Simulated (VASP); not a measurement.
Data:

```
CELL_PARAMETERS angstrom
     11.56740     0.00000     0.00000
      0.00000    11.56740     0.00000
      0.00000     0.00000    11.56740
ATOMIC_POSITIONS crystal
  Ge 0.50000 0.00000 0.00000
  Ge 0.62500 0.12500 0.12500
  Ge 0.75000 0.25000 0.00000
  Ge 0.87500 0.37500 0.12500
  Ge 0.75000 0.00000 0.25000
  Ge 0.87500 0.12500 0.37500
  Ge 0.00000 0.00000 0.00000
  Ge 0.12500 0.12500 0.12500
  Ge 0.25000 0.25000 0.00000
  Ge 0.37500 0.37500 0.12500
  Ge 0.50000 0.50000 0.00000
  Ge 0.62500 0.62500 0.12500
  Ge 0.75000 0.75000 0.00000
  Ge 0.87500 0.87500 0.12500
  Ge 0.25000 0.00000 0.25000
  Ge 0.37500 0.12500 0.37500
  Ge 0.49925 0.24703 0.24732
  Ge 0.74732 0.50312 0.25167
  Ge 0.87500 0.62500 0.37500
  Ge 0.50000 0.00000 0.50000
  Ge 0.62500 0.12500 0.62500
  Ge 0.74624 0.24782 0.49583
  Ge 0.87500 0.37500 0.62500
  Ge 0.75000 0.00000 0.75000
  Ge 0.87500 0.12500 0.87500
  Ge 0.00000 0.50000 0.00000
  Ge 0.12500 0.62500 0.12500
  Ge 0.25000 0.75000 0.00000
  Ge 0.37500 0.87500 0.12500
  Ge 0.00000 0.25000 0.25000
  Ge 0.12500 0.37500 0.37500
  Ge 0.25000 0.50000 0.25000
  Ge 0.37500 0.62500 0.37500
  Ge 0.50000 0.75000 0.25000
  Ge 0.62500 0.87500 0.37500
  Ge 0.00000 0.00000 0.50000
  Ge 0.12500 0.12500 0.62500
  Ge 0.25000 0.25000 0.50000
  Ge 0.37500 0.37500 0.62500
  Ge 0.62500 0.62500 0.62500
  Ge 0.75000 0.75000 0.50000
  Ge 0.87500 0.87500 0.62500
  Ge 0.25000 0.00000 0.75000
  Ge 0.37500 0.12500 0.87500
  Ge 0.50000 0.25000 0.75000
  Ge 0.62500 0.37500 0.87500
  Ge 0.75000 0.50000 0.75000
  Ge 0.87500 0.62500 0.87500
  Ge 0.00000 0.75000 0.25000
  Ge 0.12500 0.87500 0.37500
  Ge 0.00000 0.50000 0.50000
  Ge 0.12500 0.62500 0.62500
  Ge 0.25000 0.75000 0.50000
  Ge 0.37500 0.87500 0.62500
  Ge 0.00000 0.25000 0.75000
  Ge 0.12500 0.37500 0.87500
  Ge 0.25000 0.50000 0.75000
  Ge 0.37500 0.62500 0.87500
  Ge 0.50000 0.75000 0.75000
  Ge 0.62500 0.87500 0.87500
  Ge 0.00000 0.75000 0.75000
  Ge 0.12500 0.87500 0.87500
  Sb 0.49751 0.50113 0.49692
```

Method: PBE GGA, VASP's PBE PAW potentials (set 64) (plane waves; VASP 6.6.1). Settings: PREC = Normal, LREAL = Auto, ISYM = 0, EDIFF = 1E-5, 400 eV cut-off, 1×1×1 Γ-centred mesh, Gaussian smearing of 0.050 eV, potentials Ge Sb. Starting moments (MAGMOM): 63*0.0476. The neutral cell's moment is fixed at 3 μB (NUPDOWN = 3), a high-spin state that need not be the ground state: the low-spin state of 1 μB may lie lower and relax differently.

The supercell is sampled at Γ alone, which is coarse: total energies, pressure and levels can be off, energies of defects by several tenths of an eV.

Problem. The ions are relaxed. Predict the relaxed structure.

Solution. 
```
CELL_PARAMETERS angstrom
     11.56740     0.00000     0.00000
      0.00000    11.56740     0.00000
      0.00000     0.00000    11.56740
ATOMIC_POSITIONS crystal
  Ge 0.49863 0.00122 0.00092
  Ge 0.62536 0.12725 0.12737
  Ge 0.74968 0.25047 0.00077
  Ge 0.87218 0.37493 0.12779
  Ge 0.74985 0.00032 0.25009
  Ge 0.87210 0.12760 0.37457
  Ge 0.00007 0.99985 0.99950
  Ge 0.12414 0.12497 0.12474
  Ge 0.25006 0.24849 0.00058
  Ge 0.37761 0.37460 0.12616
  Ge 0.50060 0.49944 0.00021
  Ge 0.62507 0.62247 0.12641
  Ge 0.75143 0.74956 0.00065
  Ge 0.87529 0.87536 0.12455
  Ge 0.24989 0.00097 0.24848
  Ge 0.37753 0.12612 0.37484
  Ge 0.50644 0.25738 0.25760
  Ge 0.74134 0.49319 0.25841
  Ge 0.87335 0.62233 0.37471
  Ge 0.50052 0.99999 0.49946
  Ge 0.62498 0.12653 0.62205
  Ge 0.74106 0.25835 0.49235
  Ge 0.87314 0.37459 0.62173
  Ge 0.75129 0.00117 0.74963
  Ge 0.87497 0.12507 0.87545
  Ge 0.99854 0.50125 0.00115
  Ge 0.12500 0.62490 0.12464
  Ge 0.24949 0.75042 0.99996
  Ge 0.37477 0.87514 0.12457
  Ge 0.99909 0.25041 0.25034
  Ge 0.12562 0.37425 0.37420
  Ge 0.24951 0.49943 0.24886
  Ge 0.37186 0.62805 0.37091
  Ge 0.50023 0.75070 0.24890
  Ge 0.62576 0.87431 0.37421
  Ge 0.99860 0.00139 0.50121
  Ge 0.12495 0.12481 0.62487
  Ge 0.24951 0.24909 0.49948
  Ge 0.37199 0.37120 0.62786
  Ge 0.62885 0.62794 0.62767
  Ge 0.75107 0.75067 0.49954
  Ge 0.87518 0.87513 0.62502
  Ge 0.24940 0.00003 0.75025
  Ge 0.37491 0.12474 0.87472
  Ge 0.50043 0.24913 0.75041
  Ge 0.62573 0.37429 0.87438
  Ge 0.75085 0.49933 0.75019
  Ge 0.87513 0.62483 0.87469
  Ge 0.99908 0.74959 0.24845
  Ge 0.12385 0.87583 0.37450
  Ge 0.99959 0.49935 0.49925
  Ge 0.12345 0.62456 0.62463
  Ge 0.24810 0.75152 0.50277
  Ge 0.37513 0.87610 0.62467
  Ge 0.99876 0.24865 0.74933
  Ge 0.12381 0.37451 0.87565
  Ge 0.24819 0.50283 0.75166
  Ge 0.37520 0.62462 0.87630
  Ge 0.49704 0.75149 0.75163
  Ge 0.62548 0.87582 0.87568
  Ge 0.99985 0.75043 0.75038
  Ge 0.12516 0.87473 0.87469
  Sb 0.51959 0.48042 0.48013
``` The cell ends with 3.00 μB, on the first 30 sites 0.02 0.03 0.04 0.03 0.04 0.03 0.02 0.03 0.03 0.03 0.03 0.03 0.03 0.03 0.03 0.03 0.04 0.04 0.03 0.03 0.03 0.04 0.03 0.03 0.03 0.02 0.03 0.03 0.03 0.04 μB.

Problem. How much energy does the relaxation gain?

Solution. The energy (σ→0) changes by -10.0 meV/atom, in 16 ionic steps.

| step | E(σ→0) (eV) | max force (eV/Å) | pressure (GPa) | volume (Å³) |
|---|---|---|---|---|
| 1 | -272.8687 | 1.948 | 1.87 | 1547.77 |
| 2 | -273.2672 | 0.934 | 1.63 | 1547.77 |
| 3 | -273.3371 | 0.548 | 1.51 | 1547.77 |
| 4 | -273.3373 | 0.570 | 1.51 | 1547.77 |
| 5 | -273.3891 | 0.364 | 1.45 | 1547.77 |
| 6 | -273.4105 | 0.239 | 1.39 | 1547.77 |
| 7 | -273.4333 | 0.181 | 1.33 | 1547.77 |
| 8 | -273.4486 | 0.143 | 1.23 | 1547.77 |
| 9 | -273.4656 | 0.111 | 1.17 | 1547.77 |
| 10 | -273.4753 | 0.136 | 1.07 | 1547.77 |
| 11 | -273.4757 | 0.099 | 1.09 | 1547.77 |
| 12 | -273.4871 | 0.057 | 1.06 | 1547.77 |
| 13 | -273.4909 | 0.062 | 1.02 | 1547.77 |
| 14 | -273.4946 | 0.032 | 1.01 | 1547.77 |
| 15 | -273.4950 | 0.040 | 1.00 | 1547.77 |
| 16 | -273.4962 | 0.025 | 1.00 | 1547.77 |

The cell is a supercell with a defect, built from Ge (diamond): Sb_Ge-vac_Ge.
